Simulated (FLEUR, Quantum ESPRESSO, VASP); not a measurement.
**One structure in several programs: RhTm (Pm-3m, 2 atoms in the cell)**

Self-consistent single point.

```
RhTm
1.0
    3.35282     0.00000     0.00000
    0.00000     3.35282     0.00000
    0.00000     0.00000     3.35282
Tm Rh
1 1
Direct
  0.50000   0.50000   0.50000
  0.00000   0.00000   0.00000
```
Moments meant for the start (each program seeds them in its own way; μB, in the order of the atoms Tm Rh): 2.0 0.0.

Shared settings, as Quantum ESPRESSO writes them: occupations = smearing; smearing = fermi-dirac; degauss = 0.0099958 Ry; nspin = 2; K_POINTS = automatic 3 3 3 0 0 0. Potentials and cutoffs stand in the table.

```
code                                                                        model  size of the net moment (μB/atom)           cutoff
----------------  ---------------------------------------------------------------  --------------------------------  ---------------
VASP                                   PBEsol, VASP's PBE PAW potentials (set 64)                              0.94           300 eV
FLEUR             PBEsol, all-electron FLAPW (FLEUR), scalar-relativistic valence                              0.94  Kmax 3.9 1/bohr
Quantum ESPRESSO             PBEsol, SSSP 1.1.2 efficiency (PBE) pseudopotentials                              0.95            60 Ry
```

On VASP's run: spin-orbit coupling is off. With one magnetic atom in the cell only a parallel order is possible. With U or open f shells several self-consistent states can exist. The f electrons are in the valence without U or exact exchange, which can misplace them near the Fermi level. Spin-orbit terms, which matter for f shells, are left out.

The spread over the programs that give each value: size of the net moment within 0.01 μB/atom.

FLEUR treats all electrons, but the usual bases taken here (sphere radii, linearisation, local orbitals, empty states) were not tested for convergence, so the values are no reference for the others.

On the base mesh (13 13 13 0 0 0) VASP's free energy is -13.97 eV per cell, against -14.18 eV on the 3 3 3 mesh of the table.

So the energy is not converged on the 3 3 3 mesh: the table compares the programs at equal settings.

The starting cell comes from a database of computed structures (which also holds hypothetical and non-ambient phases and stackings), without a prior relaxation at this level.

Left out of this page: unnamed code (with a known weakness of the program); Elk (not drawn, or without a comparable value).
